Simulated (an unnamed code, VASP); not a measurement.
# SiTe2 in two plane-wave programs, part 2 of 2

Wanted: the spread between two codes on one cell, functional and k mesh. The cell is generated by rule, not measured, and may not be a known phase. The cell is taken from a series of runs on this material, whose earlier steps may have relaxed, scaled, displaced or heated it; both programs get it as it stands.

VASP 6.6.1 and the unnamed code.

So far. Step 2 (VASP: single point, r2SCAN, pair 1): The run ends at a pressure of -0.19 GPa, with forces up to 0.11 eV/Å. Step 3 (unnamed code: single point, r2SCAN, pair 1): The run ends at a pressure of -0.21 GPa, with forces up to 0.12 eV/Å.

The structure was built from a prototype and need not be the compound's stable phase.

## (5) the unnamed code: single point, r2SCAN, pair 2

Level of this step: the unnamed code beside VASP: Kohn-Sham DFT, plane waves, r2SCAN (unnamed code).

With cell and atoms fixed, the geometry can't cause a difference; cores, projectors, grids and the points listed under the comparison can.

The cell is taken from a series of runs on this material, whose earlier steps may have relaxed, scaled, displaced or heated it; both programs get it as it stands.

Contents of input.yaml:

```yaml
crystal:
  lattice:
    - [6.4836180842, 0.0, 0.0]
    - [0.0, 6.4836180842, 0.0]
    - [0.0, 0.0, 4.0218749053]
  atoms:
    - { symbol: Si, position: [0.0, 0.0, 0.0] }
    - { symbol: Si, position: [0.5, 0.5, 0.5] }
    - { symbol: Te, position: [0.3260003851, 0.2780137549, 0.0] }
    - { symbol: Te, position: [0.6739996149, 0.7219862451, 0.0] }
    - { symbol: Te, position: [0.8260003851, 0.2219862451, 0.5] }
    - { symbol: Te, position: [0.1739996149, 0.7780137549, 0.5] }
kpoints:
  mp_grid: { grid: [6, 6, 12] }
hamiltonian:
  xc: r2scan
scf:
  occupations: { method: methfessel_paxton, width: 0.2 }
output:
  forces: true
  stress: true
  eigenvalues: true
```

The run is started by

```console
dft run input.yaml --threads 8 --pin off --max-ram 14336MiB --backend cpu --events-out ev --progress --plain --runs-dir out
```

Numbers of over 12 decimals in the logs are rounded to 6 here.

Log:

```text
[...]
Crystal: 6 atoms, lattice volume = 169.069 Å³
Basis set: ecut = 500 eV, 4307 PW (Γ), exchange–correlation on 192×192×120 points (64 copies of the dense FFT grid, shifted against one another)
Bands: 44, of which v1, the nominal top of the filled ones, is band 36 counted from 1 (35 counted from 0)
Symmetry: 8 space group operations
[...]
k-points: 112 of 432
[...]
k-point 0: bands = [... 32 lower, 7.2725, 7.5168, 8.2177, 8.7381, 8.8418, 9.1932, 10.4308, 10.5018, ... 4 higher]
  k-point 1: bands = [... 32 lower, 7.0238, 7.7433, 8.3521, 8.7132, 9.1079, 9.2592, 10.7711, 10.8052, ... 4 higher]
  k-point 2: bands = [... 32 lower, 6.1362, 8.3084, 8.3353, 8.4124, 8.8705, 10.2003, 11.0970, 11.3385, ... 4 higher]
  k-point 111: bands = [... 32 lower, 7.1708, 7.1708, 7.7190, 7.7190, 8.2022, 8.2022, 11.5748, 11.5748, ... 4 higher]
[key lines of the parts left out:]
SCF converged after 7 iterations
Free energy (F): -29255.879541 eV
Fermi energy:    8.365484 eV
P = ⅓ Tr σ = -0.4885 GPa (-4.885 kbar)
```

It took 21 s on 8 threads of Arm Neoverse N1, shared host; peak memory 1.5 GiB.

The run ends at a pressure of -0.49 GPa, with forces up to 0.14 eV/Å.

## (6) VASP: single point, r2SCAN, pair 2

The same cell, functional, mesh and smearing now go to VASP, with its own data sets.

Contents of INCAR:

```
SYSTEM = SiTe2
PREC = Accurate
ENCUT = 550
EDIFF = 1E-06
NELM = 120
ISMEAR = 1
SIGMA = 0.2
LREAL = .FALSE.
ALGO = Normal
METAGGA = R2SCAN
LASPH = .TRUE.
NBANDS = 22
LORBIT = 11
LWAVE = .FALSE.
LCHARG = .FALSE.
ISIF = 2
GGA_COMPAT = .FALSE.
LMIXTAU = .TRUE.
KPAR = 2
```

Contents of POSCAR:

```
SiTe2
1.0
    6.4836180842      0.0000000000      0.0000000000
    0.0000000000      6.4836180842      0.0000000000
    0.0000000000      0.0000000000      4.0218749053
Si Te
2 4
Direct
    0.0000000000      0.0000000000      0.0000000000
    0.5000000000      0.5000000000      0.5000000000
    0.3260003851      0.2780137549      0.0000000000
    0.6739996149      0.7219862451      0.0000000000
    0.8260003851      0.2219862451      0.5000000000
    0.1739996149      0.7780137549      0.5000000000
```

Contents of KPOINTS:

```
Automatic mesh
0
Gamma
6 6 12
0 0 0
```

Potentials, in the order of the species: Si and Te (PBE family, release 64).

The run is started by

```console
mpirun -np 2 vasp_std
```

Log:

```text
[banner, memory and clock lines left out]
running    2 mpi-ranks, on    1 nodes
[...]
[... a notice as in an earlier step ...]

 LDA part: xc-table for (None), standard interpolation
 POSCAR, INCAR and KPOINTS ok, starting setup
[...]
entering main loop
       N       E                     dE             d eps       ncg     rms          rms(c)
DAV:   1     0.419536655247E+02    0.41954E+02   -0.12583E+04  4928   0.126E+03
DAV:   2    -0.111789399238E+03   -0.15374E+03   -0.14697E+03  6374   0.180E+02
DAV:   3    -0.122462303145E+03   -0.10673E+02   -0.10278E+02  6114   0.490E+01
DAV:   4    -0.122702910519E+03   -0.24061E+00   -0.23953E+00  6176   0.854E+00
[...]
DAV:  18    -0.117647454769E+03   -0.49260E-05   -0.13133E-06  3376   0.980E-03    0.226E-03
DAV:  19    -0.117647456127E+03   -0.13580E-05   -0.63259E-07  2944   0.800E-03    0.317E-03
DAV:  20    -0.117647456232E+03   -0.10537E-06   -0.91911E-08  2800   0.237E-03
   1 F= -.11764746E+03 E0= -.11764902E+03  d E =0.467740E-02
```

Parts of OUTCAR (step 6):

```text
  Total       -0.5698115     -0.3828375     -0.5035159     -0.0000000      0.0000000      0.0000000
  in kB       -5.3998090     -3.6279525     -4.7715601     -0.0000000      0.0000000      0.0000000
  external PRESSURE =      -4.5997739 kB  Pullay stress =       0.0000000 kB

 POSITION                                       TOTAL-FORCE (eV/Angst)
 -----------------------------------------------------------------------------------
      0.00000      0.00000      0.00000         0.000000     -0.000000      0.000000
      3.24181      3.24181      2.01094         0.000000     -0.000000      0.000000
      2.11366      1.80254      0.00000         0.091910     -0.109604      0.000000
      4.36996      4.68108      0.00000        -0.091910      0.109604     -0.000000
      5.35547      1.43927      2.01094         0.091910      0.109604      0.000000
      1.12815      5.04434      2.01094        -0.091910     -0.109604      0.000000
 -----------------------------------------------------------------------------------
    total drift:                                0.000000      0.000000      0.000000

  FREE ENERGIE OF THE ION-ELECTRON SYSTEM (eV)
  ---------------------------------------------------
  free  energy   TOTEN  =      -117.6474562322 eV

  energy  without entropy=     -117.6521336320  energy(sigma->0) =     -117.64901537

[... 2 parts as in an earlier step ...]

[... 1 further part left out ...]
[key lines of the parts left out:]
E-fermi :   6.0149
```

The run ends at a pressure of -0.46 GPa, with forces up to 0.14 eV/Å.

## (7) Comparison

What differs besides the data sets and the points named for the pairs above, as far as they apply: the data sets hold 72 valence electrons in the unnamed code (on its default PAW (the set named soft_2) files) and 32 in VASP. Total energies have different zeros and are not compared.

The two programs side by side:

| quantity | unnamed code | VASP | difference |
| --- | --- | --- | --- |
| pressure (GPa) | -0.49 | -0.46 | -0.03 |

Forces (eV/Å; atoms numbered as in POSCAR):

| atom | unnamed code x, y, z | VASP x, y, z |
| --- | --- | --- |
| Si1 | 0.000, 0.000, 0.000 | 0.000, 0.000, 0.000 |
| Si2 | 0.000, 0.000, 0.000 | 0.000, 0.000, 0.000 |
| Te3 | 0.096, -0.107, 0.000 | 0.092, -0.110, 0.000 |
| Te4 | -0.096, 0.107, 0.000 | -0.092, 0.110, 0.000 |
| Te5 | 0.096, 0.107, 0.000 | 0.092, 0.110, 0.000 |
| Te6 | -0.096, -0.107, 0.000 | -0.092, -0.110, 0.000 |

The forces differ by 2.2 meV/Å r.m.s., which is 3.3 % of the r.m.s. force of 0.067 eV/Å (both taken over all components).

## (8) Outcome

- r.m.s. force difference (single point, r2SCAN, pair 1): 2.4 meV/Å
- r.m.s. force difference (single point, r2SCAN, pair 2): 2.2 meV/Å

In words: The r.m.s. force difference is 2.4 meV/Å (single point, r2SCAN, pair 1), within the 12 meV/Å picked in this series as the mark of a large difference. The data sets hold unlike numbers of valence electrons (72 in the unnamed code and 32 in VASP), so part of the differences may come from the potentials. Such differences can come from data sets, numerical settings and the points named under the comparisons, not from the functional's error against experiment.

[Lines on the potential files, build, host, timing and source positions are cut from VASP's logs without a mark.]

[Logs are printed without paths, hosts, clocks, repeated set-up lines and the standing remarks that a program may print on its own settings, such as how far it seeks lower states.]

[Hosts, paths, dates, database ids (printed as entryN), source tags and the programs' standing remarks are cut or masked in the printed files.]

[VASP runs that did not converge can be left out without a line of their own.]
